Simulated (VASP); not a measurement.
Here is a VASP 6.6.1 calculation.

Contents of INCAR:

```
SYSTEM = Ba2Na2H6PdAu
  PREC = Accurate
  ENCUT = 520
  EDIFF = 1E-6
  ISMEAR = -1
  SIGMA = 0.05
  LREAL = .FALSE.
  LASPH = .TRUE.
  NELM = 80
  ALGO = Normal
  ISIF = 2
  LWAVE = .FALSE.
  LCHARG = .FALSE.
  GGA = PE
  NBANDS = 42
```

The input KPOINTS:

```
regular mesh
0
G
  3 3 3
  0 0 0
```

File POSCAR:

```
Ba2Na2H6PdAu
1.0
    3.0463280000      5.2544440000      0.0017800000
   -2.9961200000      5.2254560000      0.0060970000
   -0.0043260000      0.0045580000      6.0091540000
Ba Pd Au Na H
2 1 1 2 6
Direct
    0.6507575305      0.6446709670      0.2453325531
    0.3027676002      0.3453745396      0.7512372499
    0.3364450171      0.3293279537      0.2368949465
    0.6586029446      0.6820115697      0.7464370962
    1.0050858563      0.9887887033      0.0181638384
    0.0058467621      0.0010654051      0.4879966626
    0.2025248467      0.1438638550      0.2653116176
    0.8009182368      0.3535161540      0.7544685953
    0.6456745418      0.1173928504      0.2876488030
    0.8550152435      0.8326419139      0.7276434345
    0.1583642764      0.6327071356      0.2390259088
    0.3516705355      0.8789086496      0.8421210907
```

Potentials or basis: VASP PAW PBE potentials, release 64 (Ba_sv, Pd, Au, Na_pv, H).

Command:

```console
$ cat potpaw_PBE.64/Ba_sv/POTCAR potpaw_PBE.64/Pd/POTCAR potpaw_PBE.64/Au/POTCAR potpaw_PBE.64/Na_pv/POTCAR potpaw_PBE.64/H/POTCAR > POTCAR
$ mpirun -np 1 vasp_std > vasp.out
```

Problem. Estimate the largest force.

Solution. 1.401 eV/Å.

Problem. Predict the band gap on the k mesh.

Solution. None (metal or under the smearing width).

Problem. Predict the pressure.

Solution. 5.2 GPa.

Forces on the atoms (eV/Å):
```
Ba   0.033  0.588  0.075
Ba   0.332  0.335 -0.303
Pd   0.696 -0.308  0.344
Au  -0.145  0.299 -0.102
Na  -0.286 -0.274 -0.062
Na   0.031 -0.104  0.241
H   -0.032 -0.736  0.027
H    0.327 -0.100 -0.031
H    0.406  0.274 -0.135
H   -0.104 -0.513  0.123
H   -1.277  0.575 -0.034
H    0.018 -0.037 -0.145
```

Caveat: the k mesh is coarse (spacing up to 0.40 Å⁻¹), so the values aren't converged. Spin-orbit coupling is left out, which matters for the levels of Au, Ba.

The PBE single point behind this (12 atoms in its input) took 2.2 min on one MPI rank of Intel Xeon Platinum 8488C (Sapphire Rapids). The host was shared, so the time is rough.
